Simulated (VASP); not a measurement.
VASP runs on ZnCu2SnS4 (space group I-4) share one base input (PBE GGA, plane waves, VASP's PBE PAW potentials (set 64)) and change the settings named in each case.

### INCAR
```
ALGO  =  Normal
EDIFF  =  1E-6
ENCUT  =  300
GGA  =  PE
ISIF  =  2
ISMEAR  =  -1
LASPH  =  T
LCHARG  =  F
LMAXMIX  =  4
LREAL  =  F
LWAVE  =  F
NELM  =  100
PREC  =  Accurate
SIGMA  =  0.1
SYSTEM  =  ZnCu2SnS4
```

KPOINTS:
```
kpoints
0
gamma
  4 4 4
0 0 0
```

POSCAR:
```
ZnCu2SnS4
5.4285260
 -0.4999148940   0.4999148940   1.0000000000
  0.4999148940  -0.4999148940   1.0000000000
  0.4999148940   0.4999148940  -1.0000000000
Zn Cu Sn S
1 2 1 4
Cartesian
  0.0000000000   0.4999148940   0.5000000000
  0.0000000000   0.0000000000   0.0000000000
  0.4999148940   0.0000000000   0.5000000000
  0.0000000000   0.0000000000   1.0000000000
  0.2422087662   0.2352899440   0.2579800000
  0.2352899440   0.7576210219  -0.2579800000
  0.2577061279   0.2646249500   1.2579800000
  0.2646249500  -0.2577061279   0.7420200000
```

POTCAR, in this order: Zn Cu Sn_d S (PBE.64 set). Program: vasp_std.

```tsv
change	E(σ→0) (eV/atom)	pressure (GPa)	largest force (eV/Å)	gap at the Fermi level (eV)	−TS (eV)
base run	-4.0689	1.17	0.116	0.00	-0.0112
GGA = PS	-4.4703	-2.49	0.172	0.00	-0.0121
GGA_COMPAT = .FALSE., LNONCOLLINEAR = .TRUE., LSORBIT = .TRUE., MAGMOM = 0.0 0.0 0.0 0.0 0.0 0.0 0.0 0.0 0.0 0.0 0.0 0.0 0.0 0.0 0.0 0.0 0.0 0.0 0.0 0.0 0.0 0.0 0.0 0.0, program vasp_ncl	-4.0769	1.13	0.115	0.00	-0.0113
KPOINTS 2×2×2 Γ-centred mesh	-4.0458	1.35	0.119	0.20	-0.0502
LDAU = .TRUE., LDAUJ = 0 0 0 0, LDAUL = -1 2 -1 -1, LDAUTYPE = 2, LDAUU = 0 5.0 0 0	-3.6987	1.30	0.079	0.58	-0.0033
```
A gap of 0.00 means that the Fermi level lies within a band, which smearing alone can cause, so it doesn't prove a metal. In the base run the highest valence band (36) lies at 4.92 eV at Γ and the next band at 5.10 eV, but the smeared Fermi level sits at 5.11 eV. The 0.20 eV on the 2×2×2 mesh is thus no sign that the coarser mesh opens a gap. Energies of different potentials or functionals have different zeros.  Unless said otherwise, spin-orbit coupling is left out, though it shifts the bands of the heavy elements here. At 300 eV the pressure can carry a Pulay error.

Left out are runs that ran out of time, are held back, or changed the cell or the kind of run, fixed moments of cells without a moment, rows past the twelfth, gaps on odd meshes, pressures of charged cells and columns that move by less than the noise.

The structure comes from a computed database's ZnCu2SnS4 entry. The cell was not relaxed at this level, forces remain on its atoms, its lattice was scaled by up to 2.5 %.
